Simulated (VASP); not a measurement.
# A VASP study of SmY (LDA): structure first, properties next

Wanted: the relaxed cell of SmY and its properties. The steps: first try, relaxing cell and atoms (LDA), second relaxation, single point with fields (LDA), bands along the symmetry lines (LDA), total and projected DOS (LDA), core-level energies (LDA) and bands along the symmetry lines (LDA + SOC). The cell is invented: it takes the structure of a Materials Project entry for Sm (space group 139 there), with some of its atoms replaced by other elements, volume scaled by an estimate. It may not be a known or stable phase. Left out of this account: 1 further run (relaxation: a spoilt try).

Program: VASP 6.6.1. Level of theory: LDA, spin-polarised from a ferromagnetic start (one magnetic atom a cell); plane waves and PAW (Sm, Y_sv), in the first sound run; inputs show where later runs differ. Results are calculated unless marked as measured.

Report form: the programs' logs are mostly left out.

## (1) Starting point

Before any relaxation, the start is as follows. It takes space group P4/mmm (No. 123, tetragonal). Conventional cell: a = 3.607 Å, b = 3.607 Å, c = 5.083 Å, α = 90.00°, β = 90.00°, γ = 90.00°. Nearest to Sm lie 8 Y at 3.60 Å and 4 Sm at 3.61 Å. Nearest to Y lie 8 Sm at 3.60 Å and 4 Y at 3.61 Å. It derives from Sm. it takes the structure of a Materials Project entry for Sm (space group 139 there), with some of its atoms replaced by other elements, volume scaled by an estimate. Farther neighbours are not listed.

Structure file:

```cif
data_structure
_symmetry_space_group_name_H-M 'P4/mmm'
_symmetry_Int_Tables_number 123
_cell_length_a 3.6069
_cell_length_b 3.6069
_cell_length_c 5.0829
_cell_angle_alpha 90.000
_cell_angle_beta 90.000
_cell_angle_gamma 90.000
_cell_volume 66.13
loop_
_atom_site_label
_atom_site_type_symbol
_atom_site_symmetry_multiplicity
_atom_site_Wyckoff_symbol
_atom_site_fract_x
_atom_site_fract_y
_atom_site_fract_z
_atom_site_occupancy
Sm1 Sm 1 d 0.50000 0.50000 0.50000 1
Y1 Y 1 a 0.00000 0.00000 0.00000 1
```

## (2) First try

This run is made with a changed input; what comes of it follows.

File INCAR:

```
SYSTEM = SmY
PREC = Accurate
ENCUT = 450
EDIFF = 1E-06
NELM = 66
ISMEAR = 1
SIGMA = 0.2
LREAL = .FALSE.
ALGO = Normal
GGA = CA
ISPIN = 2
MAGMOM = 5 0
LMAXMIX = 6
LORBIT = 11
LWAVE = .FALSE.
LCHARG = .FALSE.
IBRION = 2
NSW = 2
ISIF = 3
EDIFFG = -0.01
```

File POSCAR:

```
SmY
1.0
    3.6068590000      0.0000000000      0.0000000000
    0.0000000000      3.6068590000      0.0000000000
    0.0000000000      0.0000000000      5.0828720000
Sm Y
1 1
Direct
    0.5000000000      0.5000000000      0.5000000000
    0.0000000000      0.0000000000      0.0000000000
```

File KPOINTS:

```
Automatic mesh
0
Gamma
5 5 4
0 0 0
```

PAW data sets: Sm and Y_sv (PBE family, release 64).

Launch:

```bash
mpirun -np 1 vasp_std
```

Wall time 3.2 min (1 MPI rank of Intel Xeon 6975P-C (Granite Rapids), shared host); peak memory 0.22 GiB.

The relaxation used up its NSW steps before forces and stress met EDIFFG.

The fault in the input: too few ionic steps (NSW = "2"). Raise NSW.

## (3) Relaxing cell and atoms (LDA)

Properties are meant for the cell that this level of theory prefers, so cell and atoms are relaxed first (ISIF = 3) until forces and stress are small; EDIFFG sets the threshold.

INCAR, as its differences from that of step 2:

```diff
@@ -4,3 +4,3 @@
 EDIFF = 1E-06
-NELM = 66
+NELM = 100
 ISMEAR = 1
@@ -17,3 +17,3 @@
 IBRION = 2
-NSW = 2
+NSW = 60
 ISIF = 3
```

POSCAR is that of step 2.

KPOINTS is that of step 2.

Launch:

```bash
mpirun -np 1 vasp_std
```

The job ended after 7.3 min (1 MPI rank; peak memory 0.22 GiB).

The cell holds one magnetic atom, so no antiferromagnetic order fits into it. The k-mesh is coarse for a metal. Without U or exact exchange the f electrons of Sm come out too delocalised, which can shrink the cell and pin f bands at the Fermi level. The PAW data sets were made with PBE, a small mismatch for LDA. After so large a change of volume the plane waves of the start cell no longer fit, so the final stress carries a basis-set error. The run keeps the 16 symmetry operations of its start, so it cannot find a distortion of lower symmetry.

Step by step:

```
step  energy less that of the first step (eV)  largest force (eV/Å)  pressure (GPa)  volume (Å³)
   1                                   0.0000                0.0000           -2.78        66.13
   2                                  -0.0657                0.0000           -0.66        60.79
   3                                  -0.0687                0.0000            0.30        59.81
   4                                  -0.0682                0.0000           -0.42        60.07
   5                                  -0.0685                0.0000           -0.22        59.93
   6                                  -0.0697                0.0000           -0.19        59.91
   7                                  -0.0711                0.0000           -0.21        59.86
   8                                  -0.0713                0.0000           -0.21        59.75
   9                                  -0.0716                0.0000           -0.24        59.80
  10                                  -0.0718                0.0000            0.48        59.15
  11                                  -0.0719                0.0000           -0.01        59.38
```

| conventional cell, symmetrised | before | after | change |
| --- | --- | --- | --- |
| a (Å) | 3.607 | 3.435 | -4.8 % |
| b (Å) | 3.607 | 3.435 | -4.8 % |
| c (Å) | 5.083 | 5.032 | -1.0 % |
| volume (Å³/atom) | 33.06 | 29.69 | -10.2 % |

The relaxed structure:

```
Sm Y
1.0
     3.43523    0.00000    0.00000
     0.00000    3.43523    0.00000
     0.00000    0.00000    5.03201
Sm Y
1 1
Direct
  0.50000 0.50000 0.50000
  0.00000 0.00000 0.00000
```

Numbers from this step:

```yaml
electrons: 27
bands: 20
irreducible_k_points: 18
symmetry_operations: 16
free_energy_toten: -16.41 eV
energy_at_zero_smearing: -16.41 eV
fermi_energy: 3.312 eV
pressure: -0.007268 GPa
moment_of_the_cell_from_the_last_line_of_the_log: -6.313 μB
metallic: yes
scf_cycles_over_all_ionic_steps: 223
```

Spin moment in the PAW sphere by atom:

```
atom  spin moment in the PAW sphere (μB)
 Sm1                               -5.56
  Y2                               -0.19
```

It ends with forces that vanish by symmetry and a pressure of -0.01 GPa.

## (4) Second relaxation

The basis stayed that of the start cell while the cell moved. A rerun from the cell reached resets it; the error of the finite cutoff stays. The mesh changes with the cell too.

INCAR is that of step 3.

File POSCAR:

```
SmY
1.0
    3.4352297197      0.0000000000      0.0000000000
    0.0000000000      3.4352297197      0.0000000000
    0.0000000000      0.0000000000      5.0320088407
Sm Y
1 1
Direct
    0.5000000000      0.5000000000      0.5000000000
    0.0000000000      0.0000000000      0.0000000000
```

File KPOINTS:

```
Automatic mesh
0
Gamma
6 6 4
0 0 0
```

Launch:

```bash
mpirun -np 1 vasp_std
```

Elapsed: 2.4 min, on 1 MPI rank; peak memory 0.2 GiB.

Step by step:

```csv
step,energy less that of the first step (eV),largest force (eV/Å),pressure (GPa),volume (Å³)
1,0.0000,0.0000,0.19,59.38
2,0.0000,0.0000,-0.17,59.68
3,0.0000,0.0000,0.07,59.52
4,0.0000,0.0000,0.08,59.57
5,0.0000,0.0000,-0.02,59.62
```

```csv
"conventional cell, symmetrised",before,after,change
a (Å),3.435,3.440,+0.1 %
b (Å),3.435,3.440,+0.1 %
c (Å),5.032,5.040,+0.2 %
volume (Å³/atom),29.69,29.81,+0.4 %
```

The relaxed structure:

```xyz
2
Lattice="3.4395 0.0000 0.0000 0.0000 3.4395 0.0000 0.0000 0.0000 5.0399" Properties=species:S:1:pos:R:3 pbc="T T T"
Sm    1.7198    1.7198    2.5200
Y     0.0000    0.0000    0.0000
```

Numbers from this step:

* irreducible k-points: 30
* free energy (TOTEN): -16.39 eV
* energy at zero smearing: -16.39 eV
* Fermi energy: 3.282 eV
* pressure: -0.01797 GPa
* moment of the cell, from the last line of the log: 6.392 μB
* SCF cycles over all ionic steps: 75

Spin moment in the PAW sphere by atom:

```
atom  spin moment in the PAW sphere (μB)
 Sm1                                5.57
  Y2                                0.21
```

It ends with forces that vanish by symmetry and a pressure of -0.02 GPa.

## (5) Single point with fields (LDA)

The relaxed cell gets a fresh self-consistent run, on a basis set for its own volume, to fix the density and to check the remaining stress.

INCAR, as its differences from that of step 4:

```diff
@@ -15,6 +15,5 @@
 LWAVE = .FALSE.
-LCHARG = .FALSE.
-IBRION = 2
-NSW = 60
-ISIF = 3
-EDIFFG = -0.01
+LCHARG = .TRUE.
+ISIF = 2
+LELF = .TRUE.
+LVHAR = .TRUE.
```

File POSCAR:

```
SmY
1.0
    3.4395266273      0.0000000000      0.0000000000
    0.0000000000      3.4395266273      0.0000000000
    0.0000000000      0.0000000000      5.0399013524
Sm Y
1 1
Direct
    0.5000000000      0.5000000000      0.5000000000
    0.0000000000      0.0000000000      0.0000000000
```

KPOINTS is that of step 4.

Launch:

```bash
mpirun -np 1 vasp_std
```

Elapsed: 57 s, on 1 MPI rank; peak memory 0.2 GiB.

With spin, VASP writes an ELF for each channel.

Numbers from this step:

| Quantity | Value |
| --- | --- |
| SCF cycles | 26 |
| pressure | 0.03722 GPa |

Valence electrons inside each PAW sphere by angular momentum. Sphere charges, by row:

| atom | s (e) | p (e) | d (e) | f (e) | tot (e) |
| --- | --- | --- | --- | --- | --- |
| Sm1 | 2.078 | 5.542 | 0.555 | 5.474 | 13.65 |
| Y2 | 2.326 | 6.2 | 1.056 | 0.011 | 9.591 |

Spin density in the ac plane at fractional y = 0.000, with atoms of Y within 0.2 Å of it.

Ten even steps from '_' (0.61 × 1e-2 e/Å³) to '@' (2.31 × 1e-2 e/Å³), each cell a mean:
```
::++##++::..______..--**##==
++##%%**--::::::::::==##%%**
==****++==============****++
::--====++++++**++++++====--
::::--==++**######**++==--::
::----++**##%%@@%%##**==----
----==++**%%@@@@@@%%**++==--
----==++**%%@@@@@@%%**++==--
----==++**%%%%@@%%##**====--
----==++**##%%%%%%##**====--
----==++**%%%%@@%%##**====--
----==++**%%@@@@@@%%**++==--
----==++**%%@@@@@@%%**++==--
::--==++**##%%@@%%##**==----
::::--==**####%%##**++==--::
::--====++++******++++==----
==++**++==============++++++
++##%%**--::::::::::==##%%**
--**%%++::..........--**%%++
__--**++..__________::++**::
```
Columns run along a (3.4 Å), rows up along c (5.0 Å). Atoms in or near the plane, at fractional coordinates: Y at (0.00, 0.00).

ELF of up spins in the ac plane at fractional y = 0.000, with atoms of Y within 0.2 Å of it. It is the smooth field of the valence electrons, not physical close to the nuclei.

Ten even steps from '_' (0.11) to '@' (0.81), each cell a mean:
```
@@@@%%**--__..::....==##%%@@
%%%%##++::..::--..__::**##%%
##**++--....--++--....--++**
----::....--++**++::....::--
______..::==**##**==::______
......::--++++**++==--::....
----------------------------
**++==--::::......::::==++++
##**++--..________..::--++**
##**==::..__________..--++**
##**++--..__________..--++**
****++--::..........::==++**
======----------------======
....::--====++++++==--::::..
______..--++******==::..____
::::..__..--****++--..__..::
**++==::..::==++--....--==**
%%%%##==....::--::__::++##%%
@@@@%%**--__..::....--##%%@@
@@@@%%**--____..__..==##@@@@
```
Columns run along a (3.4 Å), rows up along c (5.0 Å). Atoms in or near the plane, at fractional coordinates: Y at (0.00, 0.00).

Electrostatic potential energy in the ac plane at fractional y = 0.000, with atoms of Y within 0.2 Å of it. With pseudopotentials it is smooth inside the atoms' cores, unlike the true potential.

Ten even steps from '0' (-21 eV) to '9' (3 eV), each cell a mean:
```
00024688763100
00135788864210
12246789875321
34567899987644
66788999998776
88889999999888
99999999999999
99999888899999
99999888889999
99999888889999
99999888889999
99999888899999
99999999999999
88899999999888
67788999998877
44568899987654
22346889886432
00135788874210
00024688763100
00024688763100
```
Columns run along a (3.4 Å; values clipped at the 3rd and 97th percentile), rows up along c (5.0 Å). Atoms in or near the plane, at fractional coordinates: Y at (0.00, 0.00).

In this run the pressure is 0.04 GPa, small enough to go on.

## (6) Bands along the symmetry lines (LDA)

This step: LDA, spin-polarised from a ferromagnetic start; plane waves and PAW (Sm, Y_sv); invented cell (VASP 6.6.1).

The mesh alone shows little of the dispersion and can miss band extrema, so KPOINTS_OPT adds a path through the symmetry points after the self-consistent cycle.

File INCAR:

```
SYSTEM = SmY
PREC = Accurate
ENCUT = 450
EDIFF = 1E-06
NELM = 100
ISMEAR = 1
SIGMA = 0.2
LREAL = .FALSE.
ALGO = Normal
GGA = CA
ISPIN = 2
MAGMOM = 5.574 0.215
LMAXMIX = 6
LORBIT = 11
LWAVE = .FALSE.
LCHARG = .FALSE.
```

POSCAR is that of step 5.

KPOINTS is that of step 5.

File KPOINTS_OPT:

```
Line mode
16
Line-mode
Reciprocal
  0.00000000   0.00000000   0.00000000 GAMMA
  0.00000000   0.50000000   0.00000000 X

  0.00000000   0.50000000   0.00000000 X
  0.50000000   0.50000000   0.00000000 M

  0.50000000   0.50000000   0.00000000 M
  0.00000000   0.00000000   0.00000000 GAMMA

  0.00000000   0.00000000   0.00000000 GAMMA
  0.00000000   0.00000000   0.50000000 Z

  0.00000000   0.00000000   0.50000000 Z
  0.00000000   0.50000000   0.50000000 R

  0.00000000   0.50000000   0.50000000 R
  0.50000000   0.50000000   0.50000000 A

  0.50000000   0.50000000   0.50000000 A
  0.00000000   0.00000000   0.50000000 Z

  0.00000000   0.50000000   0.00000000 X
  0.00000000   0.50000000   0.50000000 R

  0.50000000   0.50000000   0.00000000 M
  0.50000000   0.50000000   0.50000000 A
```

Launch:

```bash
mpirun -np 1 vasp_std
```

It took 2.5 min on 1 MPI rank; peak memory 0.23 GiB.

Spin-orbit coupling is off here; with elements this heavy it splits and shifts levels by tenths of an eV or more.

Numbers from this step:

| Quantity | Value |
| --- | --- |
| SCF cycles | 27 |
| pressure | -0.01172 GPa |
| moment of the cell, from the last line of the log | 6.391 μB |

Spin up. The electronic bands at the labelled points (eV, zero at the Fermi level; # counts the bands kept):

```csv
point,#6,#7,#8,#9,#10
Γ,-0.13,-0.13,-0.08,-0.08,-0.08
0.47 of the way,-0.16,-0.14,-0.10,-0.07,-0.07
X,-0.14,-0.13,0.02,0.04,0.17
0.47 of the way,-0.21,-0.20,-0.16,-0.06,0.02
M,-0.26,-0.25,-0.08,-0.08,0.02
0.47 of the way,-0.23,-0.19,-0.16,-0.06,0.37
Γ,-0.13,-0.13,-0.08,-0.08,-0.08
0.47 of the way,-0.15,-0.15,-0.09,-0.09,-0.09
Z,-0.16,-0.10,-0.09,-0.09,0.01
0.53 of the way,-0.15,-0.12,-0.10,-0.05,0.75
R,-0.14,-0.07,-0.05,0.04,1.34
0.53 of the way,-0.21,-0.18,-0.08,0.12,0.21
A,-0.15,-0.15,0.08,0.18,0.31
0.53 of the way,-0.24,-0.16,-0.14,-0.13,0.69
Z,-0.16,-0.10,-0.09,-0.09,0.01
jump to X,-0.14,-0.13,0.02,0.04,0.17
0.53 of the way,-0.17,-0.10,-0.04,0.04,0.89
R,-0.14,-0.07,-0.05,0.04,1.34
jump to M,-0.26,-0.25,-0.08,-0.08,0.02
0.47 of the way,-0.25,-0.25,-0.07,-0.07,0.05
A,-0.15,-0.15,0.08,0.18,0.31
```

Of the projections kept (Sm, Y), the largest for each band there; the rest of the weight can lie on other orbitals:

```
point       #6       #7       #8       #9      #10
    Γ  Sm 1.00  Sm 1.00  Sm 1.00  Sm 1.00  Sm 1.00
    X  Sm 0.95  Sm 0.98  Sm 0.99  Sm 1.00  Sm 0.63
    M  Sm 0.99  Sm 0.99  Sm 0.99  Sm 0.99  Sm 1.00
    Γ  Sm 1.00  Sm 1.00  Sm 1.00  Sm 1.00  Sm 1.00
    Z  Sm 0.99  Sm 1.00  Sm 1.00  Sm 1.00  Sm 0.98
    R  Sm 1.00  Sm 1.00  Sm 0.97  Sm 1.00   Y 0.92
```

Spin down. Electronic bands along the path, in eV, zero at the Fermi level; # counts the bands kept:

```csv
point,#1,#2,#3,#4,#5,#6
Γ,-4.17,-1.64,-0.70,2.28,2.44,2.44
0.47 of the way,-3.12,-0.85,0.04,1.35,2.06,2.58
X,-0.70,-0.63,0.74,0.82,0.85,1.39
0.47 of the way,-0.96,-0.75,-0.02,0.00,1.07,2.08
M,-1.68,-1.65,-0.76,-0.76,3.05,3.05
0.47 of the way,-1.91,-0.37,0.25,0.68,1.18,1.99
Γ,-4.17,-1.64,-0.70,2.28,2.44,2.44
0.47 of the way,-3.63,-1.51,-0.49,1.66,2.27,2.65
Z,-2.34,-1.93,-0.02,0.85,1.56,2.58
0.53 of the way,-1.81,-1.31,0.57,1.36,1.48,2.15
R,-1.88,-1.37,1.59,1.68,2.16,2.40
0.53 of the way,-0.61,-0.15,0.16,0.36,1.54,1.64
A,-0.55,-0.50,0.94,0.94,0.94,0.94
0.53 of the way,-1.08,-0.50,0.58,0.86,1.21,1.29
Z,-2.34,-1.93,-0.02,0.85,1.56,2.58
jump to X,-0.70,-0.63,0.74,0.82,0.85,1.39
0.53 of the way,-1.49,-1.11,1.16,1.21,1.96,2.02
R,-1.88,-1.37,1.59,1.68,2.16,2.40
jump to M,-1.68,-1.65,-0.76,-0.76,3.05,3.05
0.47 of the way,-1.27,-1.24,-0.36,-0.36,2.56,2.56
A,-0.55,-0.50,0.94,0.94,0.94,0.94
```

Of the projections kept (Sm, Y), the largest for each band there; the rest of the weight can lie on other orbitals:

```csv
point,#1,#2,#3,#4,#5,#6
Γ,Y 0.77,Y 0.67,Y 0.75,Sm 0.52,Y 0.76,Y 0.76
X,Y 0.87,Y 0.69,Y 0.85,Y 0.82,Sm 0.57,Sm 0.85
M,Sm 0.51,Y 0.84,Y 0.69,Y 0.69,Sm 0.73,Sm 0.73
Γ,Y 0.77,Y 0.67,Y 0.75,Sm 0.52,Y 0.76,Y 0.76
Z,Y 0.85,Y 0.54,Y 0.95,Sm 0.97,Y 0.73,Sm 0.75
R,Y 0.72,Y 0.71,Y 0.93,Y 0.81,Y 0.84,Sm 0.61
```

There is no gap at this level.

## (7) Total and projected DOS (LDA)

Here the states are counted by energy and projected on the atoms. The mesh is finer than in the run before.

INCAR, as its differences from that of step 6:

```diff
@@ -5,3 +5,3 @@
 NELM = 100
-ISMEAR = 1
+ISMEAR = -5
 SIGMA = 0.2
@@ -16 +16,2 @@
 LCHARG = .FALSE.
+NEDOS = 2001
```

POSCAR is that of step 6.

File KPOINTS:

```
Automatic mesh
0
Gamma
8 8 6
0 0 0
```

Launch:

```bash
mpirun -np 1 vasp_std
```

The job ended after 93 s (1 MPI rank; peak memory 0.25 GiB).

With tetrahedra the forces and stress of a metal are not exact derivatives of the energy.

This step gave:

* SCF cycles: 29
* irreducible k-points: 60
* free energy (TOTEN): -16.41 eV
* Fermi energy: 3.286 eV
* pressure: -0.001667 GPa
* moment of the cell, from the last line of the log: 6.465 μB
* DOS at the Fermi level: 7.580 states/eV/cell

The density of states has structure finer than the step of the table below, so its rows give means over 0.5 eV, whole bins alone (the curve runs from -12.0 to 0.527 eV). Peaks (eV: height): total up -0.19: 20.7, -0.12: 26.1; total down -0.42: 1.58, 0.29: 2.43; Sm f up -0.12: 24.0; Sm f down 0.29: 0.0411; Y d down -0.42: 0.453, 0.29: 0.791.

States under -12.0 eV and over 0.5 eV are left out. Density of states against energy, zero at the Fermi level; means over each step; values in states/eV/cell:

```csv
energy (eV),total up,total down,Sm f up,Sm f down,Y d down
-5.0,0,0,0,0,0
-4.5,0.0151,0,0,0,0
-4.0,0.0791,0.0164,0,0,3.4e-5
-3.5,0.134,0.0791,0,0,5.5e-4
-3.0,0.208,0.134,2.6e-4,0,0.00204
-2.5,0.345,0.214,0.00125,0,0.00723
-2.0,0.804,0.351,0.00952,2.2e-4,0.0220
-1.5,1.23,0.764,0.0410,0.00132,0.104
-1.0,1.46,1.15,0.151,0.00401,0.228
-0.5,4.05,1.37,2.47,0.00896,0.372
0.0,10.8,1.11,9.55,0.0130,0.375
```

The finer mesh and the other smearing move the Fermi level by +0.00 eV from the 6×6×4 run, a small shift, which tests the Fermi level alone. Of the states within 0.3 eV of the Fermi level, the largest shares in the PAW spheres are Sm f 78 %. The rest lies in smaller channels or between the spheres.

## (8) Core-level energies (LDA)

ICORELEVEL = 1 prints the core eigenvalues in the potential of the ground state.

INCAR, as its differences from that of step 7:

```diff
@@ -5,3 +5,3 @@
 NELM = 100
-ISMEAR = -5
+ISMEAR = 1
 SIGMA = 0.2
@@ -16,2 +16,2 @@
 LCHARG = .FALSE.
-NEDOS = 2001
+ICORELEVEL = 1
```

POSCAR is that of step 7.

File KPOINTS:

```
Automatic mesh
0
Gamma
6 6 4
0 0 0
```

Launch:

```bash
mpirun -np 1 vasp_std
```

Elapsed: 45 s, on 1 MPI rank; peak memory 0.2 GiB.

These are scalar-relativistic Kohn-Sham levels of the ground state, with no core hole, so they are not binding energies.

Numbers from this step:

```
SCF cycles                                        : 27
irreducible k-points                              : 30
free energy (TOTEN)                               : -16.39 eV
Fermi energy                                      : 3.282 eV
pressure                                          : -0.01172 GPa
moment of the cell, from the last line of the log : 6.391 μB
```

Kohn-Sham core levels. Core levels, by row:

```csv
atom,shell,level below the Fermi level (eV)
Sm1,1s,46660
Sm1,2s,7621
Sm1,2p,6796
Sm1,3s,1667
Sm1,3p,1409
Sm1,3d,1061
Sm1,4s,328.1
Sm1,4p,243.4
Sm1,4d,124.7
Y2,1s,16859
Y2,2s,2305
Y2,2p,2052
Y2,3s,363.1
Y2,3p,280.9
Y2,3d,145.4
```

(Continued in part 2 of 2.)

[Lines on the potential files, build, host, timing and source positions are cut from VASP's logs without a mark.]

[Logs are printed without paths, hosts, clocks, repeated set-up lines and the standing remarks that a program may print on its own settings, such as how far it seeks lower states.]

[Hosts, paths, dates, database ids (printed as entryN), source tags and the programs' standing remarks are cut or masked in the printed files.]

[A measured line is paired with the nearest computed mode of its activity, which favours agreement.]

[In band tables of VASP the shares of atoms and orbitals are scaled to a sum of 1 inside the atoms' spheres.]
